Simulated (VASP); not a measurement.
# VASP 6.6.1 run: LaP

INCAR

```
ALGO = VeryFast
EDIFF = 1E-7
GGA = PE
NELM = 120
ISMEAR = -1
IBRION = -1
PREC = Normal
NBANDS = 15
LWAVE = .FALSE.
LASPH = .TRUE.
SIGMA = 0.02
NSW = 0
LCHARG = .FALSE.
LREAL = .FALSE.
ENCUT = 520
ISIF = 2
```

KPOINTS

```
KPOINTS created by Atomic Simulation Environment
0
Gamma
12 12 12
0 0 0
```

POSCAR

```
La P
 1.0000000000000000
     0.0000000000000000    3.0374441022999998    3.0830057639000001
     3.0374441022999998    0.0000000000000000    3.0830057639000001
     3.0374441022999998    3.0374441022999998    0.0000000000000000
 La  P
   1   1
Cartesian
  0.0000000000000000  0.0000000000000000  0.0000000000000000
  3.0374441023000007  3.0374441023000007  3.0830057639000001
```

The recommended PBE PAW datasets give the neutral cell 16 valence electrons.

Command

```
mpirun -np 1 vasp_std
```

OSZICAR

```
N       E                     dE             d eps       ncg     rms          rms(c)
RMM:   1     0.159238753251E+03    0.15924E+03   -0.36367E+03  2445   0.108E+03
RMM:   2     0.615756100540E+02   -0.97663E+02   -0.80423E+02  2445   0.190E+02
RMM:   3     0.346789896064E+02   -0.26897E+02   -0.19968E+02  2445   0.140E+02
RMM:   4     0.170580207913E+02   -0.17621E+02   -0.93626E+01  2445   0.175E+02
RMM:   5     0.456118470080E+01   -0.12497E+02   -0.64703E+01  2445   0.961E+01
RMM:   6    -0.162153455843E+01   -0.61827E+01   -0.33190E+01  2445   0.822E+01
RMM:   7    -0.527232555544E+01   -0.36508E+01   -0.23727E+01  2445   0.629E+01
RMM:   8    -0.756683832349E+01   -0.22945E+01   -0.15467E+01  2445   0.562E+01
RMM:   9    -0.120485818037E+02   -0.44817E+01   -0.39528E+01  8538   0.463E+01
RMM:  10    -0.129545244507E+02   -0.90594E+00   -0.79398E+00  9111   0.151E+01
...
RMM: 112    -0.131050107610E+02   -0.53255E-04   -0.27131E-03  3789   0.846E-02    0.144E-02
RMM: 113    -0.131050551802E+02   -0.44419E-04   -0.26598E-03  4673   0.856E-02    0.142E-02
RMM: 114    -0.131050947905E+02   -0.39610E-04   -0.26442E-03  4989   0.856E-02    0.141E-02
RMM: 115    -0.131051381916E+02   -0.43401E-04   -0.27178E-03  4387   0.863E-02    0.140E-02
RMM: 116    -0.131051759536E+02   -0.37762E-04   -0.26952E-03  4055   0.857E-02    0.139E-02
RMM: 117    -0.131051954563E+02   -0.19503E-04   -0.25511E-03  3903   0.859E-02    0.139E-02
RMM: 118    -0.131052332286E+02   -0.37772E-04   -0.27777E-03  3825   0.859E-02    0.137E-02
RMM: 119    -0.131052535478E+02   -0.20319E-04   -0.26418E-03  4542   0.867E-02    0.134E-02
RMM: 120    -0.131052195348E+02    0.34013E-04   -0.21344E-03  4386   0.868E-02
   1 F= -.13105220E+02 E0= -.13105162E+02  d E =-.115924E-03
```

Standard output (part)

```
...
 num prob  num prob RMM:  75    -0.131017930492E+02   -0.14641E-03   -0.29355E-03  5152   0.100E-01    0.101E-02
 num prob RMM:  76    -0.131019360748E+02   -0.14303E-03   -0.29112E-03  5040   0.991E-02    0.104E-02
 num prob  num prob  num prob RMM:  77    -0.131020707761E+02   -0.13470E-03   -0.28408E-03  4988   0.980E-02    0.107E-02
WARNING in EDDRMM: call to ZHEGV failed, returncode =   8  4      5
 num prob  num prob RMM:  82    -0.131027055554E+02   -0.11413E-03   -0.26956E-03  4888   0.944E-02    0.111E-02
 num prob RMM:  84    -0.131029338310E+02   -0.10827E-03   -0.26625E-03  5537   0.931E-02    0.116E-02
WARNING in EDDRMM: call to ZHEGV failed, returncode =   6  3     13
 num prob  num prob  num prob RMM:  85    -0.131030431232E+02   -0.10929E-03   -0.26882E-03  4863   0.920E-02    0.118E-02
 num prob RMM:  89    -0.131034396962E+02   -0.97266E-04   -0.26283E-03  4425   0.891E-02    0.127E-02
 num prob RMM:  95    -0.131039529576E+02   -0.81480E-04   -0.25743E-03  4153   0.865E-02    0.136E-02
 num prob RMM: 115    -0.131051381916E+02   -0.43401E-04   -0.27178E-03  4387   0.863E-02    0.140E-02
 num prob  num prob  num prob RMM: 116    -0.131051759536E+02   -0.37762E-04   -0.26952E-03  4055   0.857E-02    0.139E-02
 num prob  num prob RMM: 118    -0.131052332286E+02   -0.37772E-04   -0.27777E-03  3825   0.859E-02    0.137E-02
 num prob  num prob  num prob  num prob RMM: 120    -0.131052195348E+02    0.34013E-04   -0.21344E-03  4386   0.868E-02
|     The electronic self-consistency was not achieved in the given           |
|     number of steps (NELM). The forces and other quantities evaluated       |
|     might not be reliable so examine the results carefully. If you find     |
|     spurious results, we suggest increasing NELM, if you were close to      |
|     convergence or switching to a different ALGO or adjusting the           |
|     density mixing parameters otherwise.                                    |
|
```

It didn't converge.

The run took about 5.8 min on one core of a shared host (Intel Xeon Platinum 8488C) and held 0.29 GiB at most.
